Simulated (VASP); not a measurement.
# Pb in VASP: single point with RPBE

Aim: the single point of Pb with RPBE.

All numbers are computed with VASP 6.6.1; they aren't measurements. Logs are shortened: lines on timing, memory, paths and dates and some standing lists are left out, and cuts for length are marked.

**1. Starting point**

The cell holds a slab with vacuum, 4 atoms: a = 3.500 Å, b = 3.500 Å, c = 25.425 Å, α = 90.00°, β = 90.00°, γ = 90.00°.

The cell was built by a generator and needn't be a form met in nature.

**2. Single point, RPBE**

INCAR reads:

```
  PREC = Accurate
  ENCUT = 520
  EDIFF = 1E-6
  ISMEAR = -1
  SIGMA = 0.1
  LREAL = False
  LASPH = True
  NELM = 80
  ALGO = Normal
  ISIF = 2
  LWAVE = False
  LCHARG = True
  LDIPOL = True
  IDIPOL = 3
  DIPOL = 0.5 0.5 0.507
  GGA = RP
  LELF = True
  LVHAR = True
  LVACPOTAV = True
  NBANDS = 36
```

KPOINTS reads:

```
Automatic mesh
0
Gamma
  9 9 1
```

POSCAR reads:

```
Pb
1.0
    3.5001785669      0.0000000000      0.0000000000
    0.0000000000      3.5001785669      0.0000000000
    0.0000000000      0.0000000000     25.4250000000
Pb
4
Direct
    0.5000000000      0.5000000000      0.3539823009
    0.0000000000      0.0000000000      0.4513274336
    0.5000000000      0.5000000000      0.5638448370
    0.0000000000      0.0000000000      0.6589188948
```

Potentials or basis: VASP PAW PBE potentials, release 64 (Pb_d).

The run is started by

```console
> cat potpaw_PBE.64/Pb_d/POTCAR > POTCAR
> mpirun -np 1 vasp_std > vasp.out
```

OUTCAR:

```text
PREC = Accurate
   ENCUT = 520
   EDIFF = 1E-6
   ISMEAR = -1
   LREAL = False
   LASPH = True
   NELM = 80
   ISIF = 2
   GGA = RP

 ion  position               nearest neighbor table
   1  0.500  0.500  0.354-   2 3.50   2 3.50   2 3.50   2 3.50
   2  0.000  0.000  0.451-   1 3.50   1 3.50   1 3.50   1 3.50   3 3.78   3 3.78   3 3.78   3 3.78

   3  0.500  0.500  0.564-   4 3.46   4 3.46   4 3.46   4 3.46   2 3.78   2 3.78   2 3.78   2 3.78

   4  0.000  0.000  0.659-   3 3.46   3 3.46   3 3.46   3 3.46

  LATTYP: Found a simple tetragonal cell.
 ALAT       =     3.5001785669
 C/A-ratio  =     7.2639151158

  Lattice vectors:

 A1 = (   3.5001785669,   0.0000000000,   0.0000000000)
 A2 = (   0.0000000000,   3.5001785669,   0.0000000000)
 A3 = (   0.0000000000,   0.0000000000,  25.4250000000)

Analysis of symmetry for initial positions (statically):
=====================================================================
 Subroutine PRICEL returns:
 Original cell was already a primitive cell.

 Routine SETGRP: Setting up the symmetry group for a
 simple tetragonal supercell.

 Subroutine GETGRP returns: Found  8 space group operations
 (whereof  8 operations were pure point group operations)
 out of a pool of 16 trial point group operations.

The static configuration has the point symmetry C_4v.

Analysis of symmetry for dynamics (positions and initial velocities):
=====================================================================
 Subroutine PRICEL returns:
 Original cell was already a primitive cell.

 Routine SETGRP: Setting up the symmetry group for a
 simple tetragonal supercell.

 Subroutine GETGRP returns: Found  8 space group operations
 (whereof  8 operations were pure point group operations)
 out of a pool of 16 trial point group operations.

The dynamic configuration has the point symmetry C_4v.

 Subroutine INISYM returns: Found  8 space group operations
 (whereof  8 operations are pure point group operations),
 and found     1 'primitive' translations

----------------------------------------------------------------------------------------

                                     Primitive cell

  volume of cell :     311.4880

  direct lattice vectors                    reciprocal lattice vectors
     3.500178567  0.000000000  0.000000000     0.285699710  0.000000000  0.000000000
     0.000000000  3.500178567  0.000000000     0.000000000  0.285699710  0.000000000
     0.000000000  0.000000000 25.425000000     0.000000000  0.000000000  0.039331367

  length of vectors
     3.500178567  3.500178567 25.425000000     0.285699710  0.285699710  0.039331367

  position of ions in fractional coordinates (direct lattice)
     0.500000000  0.500000000  0.353982301
     0.000000000  0.000000000  0.451327434
     0.500000000  0.500000000  0.563844837
     0.000000000  0.000000000  0.658918895

  ion indices of the primitive-cell ions
   primitive index   ion index
                 1           1
                 2           2
                 3           3
                 4           4

----------------------------------------------------------------------------------------

 KPOINTS: Automatic mesh

Automatic generation of k-mesh.
 Grid dimensions read from file:
 generate k-points for:    9    9    1

 Generating k-lattice:

  Cartesian coordinates                     Fractional coordinates (reciprocal lattice)
     0.031744412  0.000000000  0.000000000     0.111111111  0.000000000  0.000000000
     0.000000000  0.031744412  0.000000000     0.000000000  0.111111111  0.000000000
     0.000000000  0.000000000  0.039331367     0.000000000  0.000000000  1.000000000

  Length of vectors
     0.031744412  0.031744412  0.039331367

  Shift w.r.t. Gamma in fractional coordinates (k-lattice)
     0.000000000  0.000000000  0.000000000

 Subroutine IBZKPT returns following result:
 ===========================================

 Found     15 irreducible k-points:

 Following reciprocal coordinates:
            Coordinates               Weight
  0.000000  0.000000  0.000000      1.000000
  0.111111  0.000000  0.000000      4.000000
  0.222222  0.000000  0.000000      4.000000
  0.333333  0.000000  0.000000      4.000000
  0.444444  0.000000  0.000000      4.000000
  0.111111  0.111111  0.000000      4.000000
  0.222222  0.111111  0.000000      8.000000
  0.333333  0.111111  0.000000      8.000000
  0.444444  0.111111  0.000000      8.000000
  0.222222  0.222222  0.000000      4.000000
  0.333333  0.222222  0.000000      8.000000
  0.444444  0.222222  0.000000      8.000000
  0.333333  0.333333  0.000000      4.000000
  0.444444  0.333333  0.000000      8.000000
  0.444444  0.444444  0.000000      4.000000
   k-points           NKPTS =     15   k-points in BZ     NKDIM =     15   number of bands    NBANDS=     36
   number of dos      NEDOS =    301   number of ions     NIONS =      4
   total plane-waves  NPLWV = 150528
   dimension x,y,z NGX =    28 NGY =   28 NGZ =  192
   dimension x,y,z NGXF=    56 NGYF=   56 NGZF=  384
   ions per type =               4
   NGX,Y,Z   is equivalent  to a cutoff of  13.30, 13.30, 12.55 a.u.
   NGXF,Y,Z  is equivalent  to a cutoff of  26.60, 26.60, 25.11 a.u.
 SYSTEM =  unknown system
   PREC   = accura    normal or accurate (medium, high low for compatibility)
   ISTART =      0    job   : 0-new  1-cont  2-samecut
   ICHARG =      2    charge: 1-file 2-atom 10-const
   ISPIN  =      1    spin polarized calculation?
   LNONCOLLINEAR =      F non collinear calculations
   LSORBIT =      F    spin-orbit coupling
   LASPH  =      T    aspherical Exc in radial PAW
   ENCUT  =  520.0 eV  38.22 Ry    6.18 a.u.   6.51  6.51 47.27*2*pi/ulx,y,z
   NELM   =     80;   NELMIN=  2; NELMDL= -5     # of ELM steps
   EDIFF  = 0.1E-05   stopping-criterion for ELM
   LREAL  =      F    real-space projection
   EDIFFG = 0.1E-04   stopping-criterion for IOM
   NSW    =      0    number of steps for IOM
   IBRION =     -1    ionic relax: 0-MD 1-quasi-New 2-CG
   NFREE  =      0    steps in history (QN), initial steepest desc. (CG)
   ISIF   =      2    stress and relaxation
   ISYM   =      2    0-nonsym 1-usesym 2-fastsym
   POTIM  = 0.5000    time-step for ionic-motion
   TEBEG  =    0.0;   TEEND  =   0.0 temperature during run
   PSTRESS=    0.0 pullay stress
   NELECT =      56.0000    total number of electrons
   NUPDOWN=      -1.0000    fix difference up-down
   EMIN   =  10.00;   EMAX   =-10.00  energy-range for DOS
   EFERMI =   0.00;   METHOD = LEGACY
   ISMEAR =    -1;   SIGMA  =   0.10  broadening in eV -4-tet -1-fermi 0-gaus
   EFERMI_NEDOS =   21; number of points for ismear=-14 and -15
   IALGO  =     38    algorithm
   IMIX   =      4    mixing-type and parameters
     AMIX     =   0.40;   BMIX     =  1.00
     AMIX_MAG =   1.60;   BMIX_MAG =  1.00
  volume/ion in A,a.u.               =      77.87       525.51
  Fermi-wavevector in a.u.,A,eV,Ry     =   0.923968  1.746047 11.615530  0.853717
  Thomas-Fermi vector in A             =   2.049663
   LORBIT       =      0    0 simple, 1 ext, 2 COOP (PROOUT), +10 PAW based schemes
   GGA     = RP    functional components
   LHFCALC =     F    Hartree Fock is set to
   AEXX    =    0.0000 exact exchange contribution
   IVDW    =     0    specifies the selected vdW correction
   LEPSILON=     F    determine dielectric tensor
   LRPA    =     F    only Hartree local field effects (RPA)
 non-spin polarized calculation
  energy-cutoff  :      520.00
  volume of cell :      311.49
 maximum number of plane-waves:      8471
 NGX is ok and might be reduce to    28
   NGX = 13   NGY = 13   NGZ = 95

 dipolmoment           0.000000      0.000000     -0.023619 electrons x Angstroem

 number of electron      56.0000009 magnetization

 dipolmoment           0.000000      0.000000      0.000612 electrons x Angstroem

 Free energy of the ion-electron system (eV)
  ---------------------------------------------------
  ext. energy  EPLUGINS =         0.00000000
  ---------------------------------------------------
  free energy    TOTEN  =       -12.46030702 eV

  energy without entropy =      -12.40094528  energy(sigma->0) =      -12.43062615

 E-fermi :   0.7505     XC(G=0):  -4.6515

 val. band max:        0.6372236210   @ k =   0.4444   0.4444   0.0000
 cond. band min:       0.7687549514   @ k =   0.2222   0.0000   0.0000
 fundamental gap:      0.1315313304
 Fermi energy:         0.7505457370

 k-point     1 :       0.0000    0.0000    0.0000
  band No.  band energies     occupation
      1     -16.5987      2.00000
      2     -16.5865      2.00000
      3     -16.5142      2.00000
      4     -16.4948      2.00000
      5     -16.4906      2.00000
      6     -16.4787      2.00000
[... 28 lines left out ...]
     35       5.1911      0.00000
     36       5.9274      0.00000

 k-point     2 :       0.1111    0.0000    0.0000
  band No.  band energies     occupation
      1     -16.5778      2.00000
      2     -16.5668      2.00000
      3     -16.4976      2.00000
      4     -16.4812      2.00000
      5     -16.4747      2.00000
      6     -16.4683      2.00000
[... 28 lines left out ...]
     35       5.0991      0.00000
     36       5.6696      0.00000

 k-point     3 :       0.2222    0.0000    0.0000
  band No.  band energies     occupation
      1     -16.5382      2.00000
      2     -16.5292      2.00000
      3     -16.4686      2.00000
      4     -16.4526      2.00000
      5     -16.4486      2.00000
      6     -16.4445      2.00000
[... 28 lines left out ...]
     35       4.8602      0.00000
     36       5.6412      0.00000

 k-point     4 :       0.3333    0.0000    0.0000
  band No.  band energies     occupation
      1     -16.5068      2.00000
      2     -16.5000      2.00000
      3     -16.4572      2.00000
      4     -16.4539      2.00000
      5     -16.4447      2.00000
      6     -16.4388      2.00000
[... 28 lines left out ...]
     35       5.3726      0.00000
     36       5.4287      0.00000

 k-point     5 :       0.4444    0.0000    0.0000
  band No.  band energies     occupation
      1     -16.4843      2.00000
      2     -16.4796      2.00000
      3     -16.4611      2.00000
      4     -16.4549      2.00000
      5     -16.4488      2.00000
      6     -16.4325      2.00000
[... 304 lines left out ...]
 k-point    13 :       0.3333    0.3333    0.0000
  band No.  band energies     occupation
      1     -16.5144      2.00000
      2     -16.4872      2.00000
      3     -16.4762      2.00000
      4     -16.4732      2.00000
      5     -16.4458      2.00000
      6     -16.4421      2.00000
[... 28 lines left out ...]
     35       3.8044      0.00000
     36       4.3065      0.00000

 k-point    14 :       0.4444    0.3333    0.0000
  band No.  band energies     occupation
      1     -16.5245      2.00000
      2     -16.5152      2.00000
      3     -16.4892      2.00000
      4     -16.4854      2.00000
      5     -16.4618      2.00000
      6     -16.4571      2.00000
[... 28 lines left out ...]
     35       3.2159      0.00000
     36       3.4724      0.00000

 k-point    15 :       0.4444    0.4444    0.0000
  band No.  band energies     occupation
      1     -16.5417      2.00000
      2     -16.5387      2.00000
      3     -16.4981      2.00000
      4     -16.4935      2.00000
      5     -16.4847      2.00000
      6     -16.4841      2.00000
[... 28 lines left out ...]
     35       2.3723      0.00000
     36       2.9328      0.00000

------------------------ aborting loop because EDIFF is reached ----------------------------------------

  FORCE on cell =-STRESS in cart. coord.  units (eV):
  Direction    XX          YY          ZZ          XY          YZ          ZX
  --------------------------------------------------------------------------------------
  -------------------------------------------------------------------------------------
  Total        0.4019483      0.4019483     -0.3085462      0.0000000      0.0000000      0.0000000
  in kB        2.0674710      2.0674710     -1.5870456      0.0000000      0.0000000      0.0000000
  external PRESSURE =       0.8492988 kB  Pullay stress =       0.0000000 kB

 VOLUME and BASIS-vectors are now :
 -----------------------------------------------------------------------------
  energy-cutoff  :      520.00
  volume of cell :      311.49
      direct lattice vectors                 reciprocal lattice vectors
     3.500178567  0.000000000  0.000000000     0.285699710  0.000000000  0.000000000
     0.000000000  3.500178567  0.000000000     0.000000000  0.285699710  0.000000000
     0.000000000  0.000000000 25.425000000     0.000000000  0.000000000  0.039331367

 POSITION                                       TOTAL-FORCE (eV/Angst)
 -----------------------------------------------------------------------------------
      1.75009      1.75009      9.00000         0.000000     -0.000000      0.100971
      0.00000      0.00000     11.47500         0.000000      0.000000     -0.104624
      1.75009      1.75009     14.33575         0.000000      0.000000      0.007122
      0.00000      0.00000     16.75301        -0.000000      0.000000     -0.003468
 -----------------------------------------------------------------------------------
    total drift:                                0.000000     -0.000000      0.000211

  FREE ENERGIE OF THE ION-ELECTRON SYSTEM (eV)
  ---------------------------------------------------
  free  energy   TOTEN  =       -12.4603070224 eV

  energy  without entropy=      -12.4009452818  energy(sigma->0) =      -12.43062615

 vacuum level on the upper side and lower side of the slab         4.334         4.325
```

It took 2.4 min on 1 thread of AMD EPYC 9R45 (Zen 5), shared host; peak memory 0.4 GiB.

What came out:

* Free energy: -12.4603 eV
* Largest force: 0.105 eV/Å
* Band gap on the k mesh: none (metal or under the smearing width)
* Work function of the upper face: 3.58 eV
* Work function of the lower face: 3.57 eV

Forces in eV/Å, atoms in the order of the input:
```
Pb   0.000  0.000  0.101
Pb   0.000  0.000 -0.105
Pb   0.000  0.000  0.007
Pb   0.000  0.000 -0.003
```

Caveat: the PAW data sets were made with another functional, which shifts forces and pressure a little.
